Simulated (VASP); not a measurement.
Wanted: the native input for a VASP 6.6.1 run.

```
Task                   : single point
Functional             : PBE
Potentials or basis    : VASP PAW PBE potentials, release 64 (Al, Si, Na_pv)
Cutoff                 : 520 eV
k mesh                 : 4 × 2 × 2
Occupations            : fermi-dirac, width 0.1 eV
Spin                   : no spin polarisation
Dipole correction      : no
Further INCAR settings : ALGO = Normal; EDIFF = 1e-06; NBANDS = 23
```

The structure of NaAlSi lies in POSCAR:

```
NaAlSi
1.0
   -4.1588100000      0.0000000000      0.0000000000
   -0.1419020000      7.6213490000      0.0000000000
    0.0000000000      0.0000000000    -12.5898420000
Al Si Na
2 2 2
Direct
    0.2752183647      0.0170477694      0.9020515111
    0.7420815929      0.0251486974      0.7632396816
    0.7181339142      0.7942840565      0.9162058587
    0.2742186428      0.2611856510      0.7472088212
    0.7343932170      0.3796714991      0.9263094803
    0.3226786902      0.6456965821      0.7474061231
```

The cell was built by a generator and needn't be a form met in nature.

These files were run (other wordings do the same):

INCAR

```
SYSTEM = NaAlSi
PREC = Accurate
ENCUT = 520
EDIFF = 1E-6
ISMEAR = -1
SIGMA = 0.1
LREAL = .False.
LASPH = .True.
NELM = 100
ALGO = Normal
ISIF = 2
LWAVE = .False.
LCHARG = .True.
GGA = PE
LELF = .True.
LVHAR = .True.
NBANDS = 23
```

KPOINTS

```
regular mesh
0
Gamma
  4 2 2
  0 0 0
```

Potentials or basis: VASP PAW PBE potentials, release 64 (Al, Si, Na_pv).

Launch:

```console
$ cat potpaw_PBE.64/Al/POTCAR potpaw_PBE.64/Si/POTCAR potpaw_PBE.64/Na_pv/POTCAR > POTCAR
$ mpirun -np 1 vasp_std > vasp.out
```

Results of the run:

```json
{
  "Largest force": "1.698 eV/Å",
  "Band gap on the k mesh": "none (metal or under the smearing width)"
}
```

Caveat: the k mesh is coarse (spacing up to 0.41 Å⁻¹), so the values aren't converged.

Wall time 4.1 min on 1 thread of Intel(R) Xeon(R) Platinum 8259CL CPU @ 2.50GHz (Skylake/Cascade Lake) (shared host), peak memory 0.49 GiB.
